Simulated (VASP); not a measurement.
Data:

```
CELL_PARAMETERS angstrom
      3.18139     0.00000     0.00000
     -1.59070     2.75517     0.00000
      0.00000     0.00000    20.87589
ATOMIC_POSITIONS crystal
  Mo 0.33333 0.66667 0.15327
  Mo 0.66667 0.33333 0.44858
  Se 0.33333 0.66667 0.52922
  Se 0.33333 0.66667 0.36777
  S  0.66667 0.33333 0.07994
  S  0.66667 0.33333 0.22681
```

Computed with LDA (Ceperley-Alder, Perdew-Zunger), VASP's LDA PAW potentials (set 64) (plane waves; VASP). Settings: 400 eV cut-off, 9×9×2 Γ-centred mesh, tetrahedra with Blöchl corrections, potentials Mo_sv Se S.

The cell holds a wide vacuum, so values per volume refer to the whole cell.

Question: Tabulate the total density of states (states/eV per cell) against energy (eV; zero at the valence-band maximum or, without a gap, the Fermi level).

Answer: 
```
E (eV) | DOS (states/eV)
    -9.97 |  0.00
    -9.36 |  0.00
    -8.75 |  0.00
    -8.14 |  0.00
    -7.53 |  0.00
    -7.02 |  0.00
    -6.41 | ####### 1.84
    -5.80 | ######## 2.11
    -5.19 | ###################### 5.56
    -4.58 | ################### 4.86
    -3.97 | ################## 4.53
    -3.36 | ################## 4.49
    -2.85 | #################### 5.03
    -2.24 | ################# 4.39
    -1.63 | ##################### 5.39
    -1.02 | ################ 4.02
    -0.41 | ############ 3.10
     0.20 |  0.00
     0.81 |  0.01
     1.42 | ####################### 5.88
     2.03 | ############################ 7.00
```
Only five empty bands were computed, so the table stops before the higher conduction states, which are missing from this run; its topmost values may already be too low.

Within 2 eV below the valence-band maximum the largest weight inside VASP's projection spheres is Mo d, then Se p.

The cell is a sheet with vacuum, built from a database entry that may be metastable or hypothetical.
